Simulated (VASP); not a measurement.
Input:

```xyz
3
Lattice="2.3023 -3.9877 0.0000 2.3023 3.9877 0.0000 0.0000 0.0000 7.1384" Properties=species:S:1:pos:R:3 pbc="T T T"
Pb     2.3023     3.9877     0.0000
I      2.3023     1.3292     1.8658
I      2.3023    -1.3292     5.2727
```

Calculation: SCAN meta-GGA, VASP's PBE PAW potentials (set 64) (plane waves; VASP 6.6.1). Settings: 520 eV cut-off, 6×6×4 Γ-centred mesh, tetrahedra with Blöchl corrections, potentials Pb_d I.

The cores are frozen, which limits the accuracy of field gradients.

Question: Give the principal components of the electric field gradient (V/Å²) and the asymmetry η at each nucleus.

Answer: 
| atom | Vxx | Vyy | Vzz | η |
|---|---|---|---|---|
| Pb1 | -11.1 | -11.1 | 22.2 | 0.00 |
| I2 | -0.8 | -0.8 | 1.6 | 0.00 |
| I3 | -0.8 | -0.8 | 1.6 | 0.00 |

The compound is PbI2 in the 1T layered structure. It was relaxed first.
